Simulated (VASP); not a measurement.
OSZICAR of a VASP run on MgCdS2 (space group P4/mmm) for elastic constants by finite differences (IBRION = 6), where each numbered step is a fixed small displacement or strain, not a relaxation step:

### OSZICAR
```
...
DAV:   3    -0.156134184684E+02    0.86889E-05   -0.79871E-05  1095   0.635E-02    0.314E-02
DAV:   4    -0.156134099923E+02    0.84761E-05   -0.34146E-05  1070   0.349E-02    0.405E-03
DAV:   5    -0.156134096251E+02    0.36723E-06   -0.50231E-06  1126   0.123E-02    0.186E-03
DAV:   6    -0.156134093316E+02    0.29345E-06   -0.52953E-07  1001   0.426E-03    0.494E-04
DAV:   7    -0.156134092618E+02    0.69809E-07   -0.19857E-07   737   0.246E-03
  18 F= -.15613409E+02 E0= -.15613409E+02  d E =-.234547E-13
       N       E                     dE             d eps       ncg     rms          rms(c)
DAV:   1    -0.156106306140E+02    0.27787E-02   -0.76632E+00   918   0.175E+01    0.288E-01
DAV:   2    -0.156134142154E+02   -0.27836E-02   -0.31880E-02  1143   0.138E+00    0.748E-02
DAV:   3    -0.156134122583E+02    0.19571E-05   -0.21971E-04  1113   0.108E-01    0.470E-02
DAV:   4    -0.156134089049E+02    0.33534E-05   -0.28606E-05  1110   0.356E-02    0.894E-03
DAV:   5    -0.156134093050E+02   -0.40008E-06   -0.86986E-07  1150   0.911E-03    0.344E-03
DAV:   6    -0.156134092594E+02    0.45603E-07   -0.80301E-08   643   0.195E-03
  19 F= -.15613409E+02 E0= -.15613409E+02  d E =-.234675E-13
       N       E                     dE             d eps       ncg     rms          rms(c)
DAV:   1    -0.156116423150E+02    0.17670E-02   -0.45578E+00   612   0.137E+01    0.189E-01
DAV:   2    -0.156133302575E+02   -0.16879E-02   -0.18657E-02   733   0.108E+00    0.609E-02
DAV:   3    -0.156133261206E+02    0.41369E-05   -0.14171E-04   741   0.875E-02    0.379E-02
DAV:   4    -0.156133196061E+02    0.65146E-05   -0.20100E-05   721   0.315E-02    0.586E-03
DAV:   5    -0.156133190448E+02    0.56128E-06   -0.61398E-07   771   0.710E-03    0.237E-03
DAV:   6    -0.156133187927E+02    0.25212E-06   -0.40383E-08   414   0.151E-03    0.125E-03
DAV:   7    -0.156133185529E+02    0.23980E-06   -0.44369E-08   343   0.133E-03    0.194E-04
DAV:   8    -0.156133185085E+02    0.44342E-07   -0.39488E-09   342   0.503E-04
  20 F= -.15613319E+02 E0= -.15613319E+02  d E =-.231960E-13
       N       E                     dE             d eps       ncg     rms          rms(c)
DAV:   1    -0.156099361241E+02    0.33824E-02   -0.91321E+00   612   0.192E+01    0.349E-01
DAV:   2    -0.156133396878E+02   -0.34036E-02   -0.39335E-02   685   0.152E+00    0.853E-02
DAV:   3    -0.156133253621E+02    0.14326E-04   -0.29507E-04   722   0.129E-01    0.540E-02
DAV:   4    -0.156133177889E+02    0.75732E-05   -0.40375E-05   696   0.425E-02    0.130E-02
DAV:   5    -0.156133184910E+02   -0.70210E-06   -0.20764E-06   732   0.118E-02    0.444E-03
DAV:   6    -0.156133184687E+02    0.22307E-07   -0.10968E-07   458   0.243E-03
  21 F= -.15613318E+02 E0= -.15613318E+02  d E =-.231919E-13
       N       E                     dE             d eps       ncg     rms          rms(c)
DAV:   1    -0.156116906289E+02    0.16279E-02   -0.25380E+00   919   0.105E+01    0.255E-01
DAV:   2    -0.156135931134E+02   -0.19025E-02   -0.20789E-02  1130   0.106E+00    0.976E-02
DAV:   3    -0.156135084950E+02    0.84618E-04   -0.21835E-04  1139   0.105E-01    0.721E-02
DAV:   4    -0.156134715527E+02    0.36942E-04   -0.20762E-04  1085   0.712E-02    0.278E-02
DAV:   5    -0.156134729447E+02   -0.13920E-05   -0.24588E-05   982   0.295E-02    0.139E-02
DAV:   6    -0.156134726269E+02    0.31778E-06   -0.41063E-06  1145   0.109E-02    0.850E-03
DAV:   7    -0.156134724398E+02    0.18707E-06   -0.47482E-07  1030   0.443E-03    0.172E-03
DAV:   8    -0.156134723892E+02    0.50583E-07   -0.28117E-07   836   0.269E-03
  22 F= -.15613472E+02 E0= -.15613472E+02  d E =-.236864E-13
       N       E                     dE             d eps       ncg     rms          rms(c)
DAV:   1    -0.156112883512E+02    0.21841E-02   -0.86801E-01   925   0.408E+00    0.382E-01
DAV:   2    -0.156137541357E+02   -0.24658E-02   -0.28886E-02  1173   0.991E-01    0.126E-01
DAV:   3    -0.156135445960E+02    0.20954E-03   -0.38839E-04  1098   0.107E-01    0.937E-02
DAV:   4    -0.156134709152E+02    0.73681E-04   -0.39167E-04  1109   0.877E-02    0.361E-02
DAV:   5    -0.156134728451E+02   -0.19299E-05   -0.35562E-05  1014   0.341E-02    0.178E-02
DAV:   6    -0.156134724317E+02    0.41346E-06   -0.37054E-06  1090   0.103E-02    0.119E-02
DAV:   7    -0.156134723938E+02    0.37850E-07   -0.29018E-07  1095   0.354E-03
  23 F= -.15613472E+02 E0= -.15613472E+02  d E =-.237349E-13
       N       E                     dE             d eps       ncg     rms          rms(c)
DAV:   1    -0.156116013864E+02    0.18710E-02   -0.50683E-01   613   0.329E+00    0.219E-01
DAV:   2    -0.156131272325E+02   -0.15258E-02   -0.17166E-02   811   0.793E-01    0.669E-02
DAV:   3    -0.156130584699E+02    0.68763E-04   -0.16454E-04   726   0.785E-02    0.475E-02
DAV:   4    -0.156130186280E+02    0.39842E-04   -0.10296E-04   773   0.489E-02    0.131E-02
DAV:   5    -0.156130106470E+02    0.79810E-05   -0.31831E-05   742   0.272E-02    0.109E-02
DAV:   6    -0.156130104055E+02    0.24153E-06   -0.31602E-06   720   0.926E-03    0.566E-03
DAV:   7    -0.156130101390E+02    0.26650E-06   -0.47564E-07   691   0.355E-03    0.230E-03
DAV:   8    -0.156130100753E+02    0.63688E-07   -0.16825E-07   464   0.212E-03
  24 F= -.15613010E+02 E0= -.15613010E+02  d E =-.240466E-13
       N       E                     dE             d eps       ncg     rms          rms(c)
DAV:   1    -0.156103667935E+02    0.26433E-02   -0.10150E+00   612   0.468E+00    0.388E-01
DAV:   2    -0.156131868831E+02   -0.28201E-02   -0.33094E-02   767   0.113E+00    0.111E-01
DAV:   3    -0.156130439126E+02    0.14297E-03   -0.40886E-04   737   0.125E-01    0.754E-02
DAV:   4    -0.156130088705E+02    0.35042E-04   -0.21814E-04   809   0.740E-02    0.245E-02
DAV:   5    -0.156130101700E+02   -0.12996E-05   -0.16117E-05   653   0.235E-02    0.119E-02
DAV:   6    -0.156130101675E+02    0.25598E-08   -0.13584E-06   720   0.706E-03    0.777E-03
DAV:   7    -0.156130100834E+02    0.84076E-07   -0.25401E-07   491   0.321E-03
  25 F= -.15613010E+02 E0= -.15613010E+02  d E =-.240637E-13
       N       E                     dE             d eps       ncg     rms          rms(c)
DAV:   1    -0.156114777281E+02    0.15324E-02   -0.50438E-01   918   0.352E+00    0.238E-01
DAV:   2    -0.156133786402E+02   -0.19009E-02   -0.20490E-02  1183   0.912E-01    0.712E-02
DAV:   3    -0.156133040852E+02    0.74555E-04   -0.18593E-04  1118   0.931E-02    0.510E-02
DAV:   4    -0.156132547873E+02    0.49298E-04   -0.16482E-04  1162   0.694E-02    0.181E-02
DAV:   5    -0.156132466825E+02    0.81048E-05   -0.40901E-05  1072   0.378E-02    0.134E-02
DAV:   6    -0.156132454309E+02    0.12516E-05   -0.61395E-06  1135   0.145E-02    0.908E-03
DAV:   7    -0.156132445748E+02    0.85615E-06   -0.24549E-06  1026   0.873E-03    0.890E-04
DAV:   8    -0.156132444884E+02    0.86359E-07   -0.95451E-07  1107   0.537E-03
  26 F= -.15613244E+02 E0= -.15613244E+02  d E =-.240127E-13
       N       E                     dE             d eps       ncg     rms          rms(c)
DAV:   1    -0.156109343673E+02    0.23102E-02   -0.84022E-01   920   0.429E+00    0.376E-01
DAV:   2    -0.156134081977E+02   -0.24738E-02   -0.28009E-02  1136   0.103E+00    0.917E-02
DAV:   3    -0.156132796267E+02    0.12857E-03   -0.33107E-04  1115   0.117E-01    0.604E-02
DAV:   4    -0.156132432404E+02    0.36386E-04   -0.25484E-04  1184   0.823E-02    0.237E-02
DAV:   5    -0.156132448442E+02   -0.16038E-05   -0.30273E-05  1011   0.325E-02    0.131E-02
DAV:   6    -0.156132445049E+02    0.33930E-06   -0.19846E-06  1139   0.966E-03    0.870E-03
DAV:   7    -0.156132445036E+02    0.13165E-08   -0.95580E-08   760   0.217E-03
  27 F= -.15613245E+02 E0= -.15613245E+02  d E =-.240199E-13
       N       E                     dE             d eps       ncg     rms          rms(c)
DAV:   1    -0.156119873662E+02    0.12571E-02   -0.50455E-01   612   0.337E+00    0.199E-01
DAV:   2    -0.156134558046E+02   -0.14684E-02   -0.16715E-02   777   0.793E-01    0.794E-02
DAV:   3    -0.156133811307E+02    0.74674E-04   -0.18941E-04   744   0.836E-02    0.570E-02
DAV:   4    -0.156133396432E+02    0.41487E-04   -0.13324E-04   739   0.588E-02    0.182E-02
DAV:   5    -0.156133333380E+02    0.63052E-05   -0.23488E-05   719   0.289E-02    0.100E-02
DAV:   6    -0.156133326184E+02    0.71961E-06   -0.25059E-06   769   0.897E-03    0.524E-03
DAV:   7    -0.156133319885E+02    0.62985E-06   -0.54758E-07   676   0.416E-03    0.282E-03
DAV:   8    -0.156133316679E+02    0.32064E-06   -0.24104E-07   565   0.270E-03    0.438E-04
DAV:   9    -0.156133316168E+02    0.51134E-07   -0.31715E-08   329   0.115E-03
  28 F= -.15613332E+02 E0= -.15613332E+02  d E =-.240678E-13
       N       E                     dE             d eps       ncg     rms          rms(c)
DAV:   1    -0.156108222109E+02    0.25095E-02   -0.10461E+00   612   0.467E+00    0.416E-01
DAV:   2    -0.156136606087E+02   -0.28384E-02   -0.34368E-02   756   0.111E+00    0.161E-01
DAV:   3    -0.156134218457E+02    0.23876E-03   -0.46536E-04   719   0.124E-01    0.117E-01
DAV:   4    -0.156133307378E+02    0.91108E-04   -0.44556E-04   765   0.969E-02    0.446E-02
DAV:   5    -0.156133323850E+02   -0.16472E-05   -0.41931E-05   657   0.383E-02    0.124E-02
DAV:   6    -0.156133317400E+02    0.64507E-06   -0.53692E-06   712   0.119E-02    0.102E-02
DAV:   7    -0.156133316058E+02    0.13419E-06   -0.37734E-07   686   0.413E-03    0.636E-03
DAV:   8    -0.156133315782E+02    0.27616E-07   -0.27931E-07   566   0.275E-03
  29 F= -.15613332E+02 E0= -.15613332E+02  d E =-.240588E-13
```

Which electronic solver shows in the log?

It is blocked Davidson (ALGO = Normal, or the opening steps of other solvers). The INCAR had ALGO = Normal.

Can the final energy be trusted as converged?

Electronically, yes: the last step's self-consistency loop converged. But its energy belongs to a structure with one atom slightly displaced, so it isn't the energy of the relaxed crystal. The run used EDIFF = 1E-7, NELM = 100 (PBEsol GGA, plane waves, VASP's PBE PAW potentials (set 64)).

The structure comes from a computed database's MgCdS2 entry (P4/mmm); how it stands against other phases isn't given here. It was relaxed first.
